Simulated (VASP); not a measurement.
Method: PBE GGA, VASP's PBE PAW potentials (set 64) (plane waves; VASP).

The input files of a VASP run:

### KPOINTS
```
Automatic
0
gamma
14 14 14
0 0 0
```

### POSCAR
```
W
1
   -1.6062620000     1.6082280000     1.5866090000
    1.6062620000    -1.6082280000     1.5866090000
    1.6062620000     1.6082280000    -1.5866090000
W
1
Direct
  0.0000000000   0.0000000000   0.0000000000
```

### INCAR
```
SYSTEM = W
PREC = Accurate
ENCUT = 400
EDIFF = 1E-6
NELM = 100
ALGO = Normal
LREAL = .FALSE.
LASPH = .TRUE.
ISMEAR = -1
SIGMA = 0.01
GGA = PE
LMAXMIX = 6
LWAVE = .FALSE.
LCHARG = .FALSE.
ISIF = 2
```

POTCAR, in this order: W_sv (PBE.64 set). Program: vasp_std.

The resulting files:

**OSZICAR**
```
       N       E                     dE             d eps       ncg     rms          rms(c)
DAV:   1     0.651031102251E+02    0.65103E+02   -0.68579E+03  9504   0.121E+03
DAV:   2    -0.122300002702E+02   -0.77333E+02   -0.74531E+02 10087   0.294E+02
DAV:   3    -0.135861379867E+02   -0.13561E+01   -0.13409E+01 10766   0.394E+01
DAV:   4    -0.135932697008E+02   -0.71317E-02   -0.71257E-02 10225   0.308E+00
DAV:   5    -0.135933268788E+02   -0.57178E-04   -0.57178E-04 10579   0.279E-01    0.196E+01
DAV:   6    -0.130812714319E+02    0.51206E+00   -0.62090E-01 10097   0.104E+01    0.761E+00
DAV:   7    -0.129477749531E+02    0.13350E+00   -0.32255E-01 10547   0.702E+00    0.722E-01
DAV:   8    -0.129431088084E+02    0.46661E-02   -0.35528E-03  9755   0.850E-01    0.102E-01
DAV:   9    -0.129431211968E+02   -0.12388E-04   -0.80026E-05 10865   0.112E-01    0.561E-02
DAV:  10    -0.129431186815E+02    0.25153E-05   -0.12276E-05 10181   0.507E-02    0.138E-02
DAV:  11    -0.129431193160E+02   -0.63446E-06   -0.20287E-07  5434   0.514E-03
   1 F= -.12943119E+02 E0= -.12942954E+02  d E =-.330859E-03
```

File OUTCAR:
```
------------------------ aborting loop because EDIFF is reached ----------------------------------------
  FORCE on cell =-STRESS in cart. coord.  units (eV):
  Direction    XX          YY          ZZ          XY          YZ          ZX
  --------------------------------------------------------------------------------------
  Total       -0.5172891     -0.5440923     -0.1049425      0.0000000      0.0000000      0.0000000
  in kB      -50.5533553    -53.1727622    -10.2557634      0.0000000      0.0000000      0.0000000
  external PRESSURE =     -37.9939603 kB  Pullay stress =       0.0000000 kB
  volume of cell :       16.39
      direct lattice vectors                 reciprocal lattice vectors
    -1.606262000  1.608228000  1.586609000     0.000000000  0.310901191  0.315137504
     1.606262000 -1.608228000  1.586609000     0.311281721  0.000000000  0.315137504
     1.606262000  1.608228000 -1.586609000     0.311281721  0.310901191  0.000000000
 POSITION                                       TOTAL-FORCE (eV/Angst)
 -----------------------------------------------------------------------------------
      0.00000      0.00000      0.00000         0.000000      0.000000      0.000000
 -----------------------------------------------------------------------------------
    total drift:                                0.000000     -0.000000      0.000000
  FREE ENERGIE OF THE ION-ELECTRON SYSTEM (eV)
  ---------------------------------------------------
  free  energy   TOTEN  =       -12.9431193160 eV

  energy  without entropy=      -12.9427884568  energy(sigma->0) =      -12.94295389
```
(Selected blocks of OUTCAR.)

The compound is W in the bcc structure. The cell was not relaxed at this level, and is strained from cubic to body-centred orthorhombic. The run is one of a series of settings (ISMEAR = -1, SIGMA = 0.01 against the base run), some of them coarse on purpose.
